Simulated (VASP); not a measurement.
OSZICAR of a VASP run on EuS (rock salt):

File OSZICAR:
```
       N       E                     dE             d eps       ncg     rms          rms(c)
DAV:   1     0.672910292801E+02    0.67291E+02   -0.47836E+03   920   0.967E+02
DAV:   2    -0.325270702697E+02   -0.99818E+02   -0.96173E+02  1336   0.382E+02
DAV:   3    -0.420933106928E+02   -0.95662E+01   -0.93388E+01  1424   0.878E+01
DAV:   4    -0.423543169353E+02   -0.26101E+00   -0.26033E+00  1480   0.154E+01
DAV:   5    -0.423585368180E+02   -0.42199E-02   -0.42177E-02  1434   0.271E+00    0.162E+01
DAV:   6    -0.406655972626E+02    0.16929E+01   -0.15032E+00  1324   0.134E+01    0.100E+01
DAV:   7    -0.404621891890E+02    0.20341E+00   -0.31619E-01  1308   0.544E+00    0.402E+00
DAV:   8    -0.407094063714E+02   -0.24722E+00   -0.26125E-01  1258   0.561E+00    0.179E+00
DAV:   9    -0.406768720444E+02    0.32534E-01   -0.54478E-02  1392   0.205E+00    0.632E-01
DAV:  10    -0.406771942967E+02   -0.32225E-03   -0.10824E-02  1292   0.103E+00    0.320E-01
DAV:  11    -0.406752282489E+02    0.19660E-02   -0.11596E-02  1222   0.977E-01    0.306E-01
DAV:  12    -0.406776007438E+02   -0.23725E-02   -0.77489E-03  1252   0.869E-01    0.105E-01
DAV:  13    -0.406782754437E+02   -0.67470E-03   -0.92563E-04  1250   0.323E-01    0.331E-02
DAV:  14    -0.406783213158E+02   -0.45872E-04   -0.27688E-05  1356   0.633E-02    0.154E-02
DAV:  15    -0.406783280241E+02   -0.67084E-05   -0.20979E-05  1138   0.411E-02    0.617E-03
DAV:  16    -0.406783297160E+02   -0.16919E-05   -0.22759E-06  1248   0.186E-02    0.554E-03
DAV:  17    -0.406783298472E+02   -0.13118E-06   -0.34255E-08   734   0.240E-03
   1 F= -.40678330E+02 E0= -.40678330E+02  d E =-.406435E-14  mag=     0.0000    -0.0000     0.0000
       N       E                     dE             ncg
       N       E                     dE             ncg
       N       E                     dE             ncg
```

Problem. Which electronic solver shows in the log?

Solution. It is blocked Davidson (ALGO = Normal, or the opening steps of other solvers). The INCAR had ALGO = Normal.

Problem. How was spin treated?

Solution. With non-collinear spinors: mag has three components.

Problem. Can the final energy be trusted as converged?

Solution. The calculation finished and met its thresholds. It stopped with EDIFF = 1E-6, NELM = 100 (r2SCAN meta-GGA with spin-orbit coupling, plane waves, VASP's PBE PAW potentials (set 64)). The 4f electrons are frozen in the core of the lanthanide potential, so 4f levels, which can set the real gap, and their magnetism are missing.

The compound is EuS in the rock salt structure. It was relaxed first, which changed the volume by -6 %.
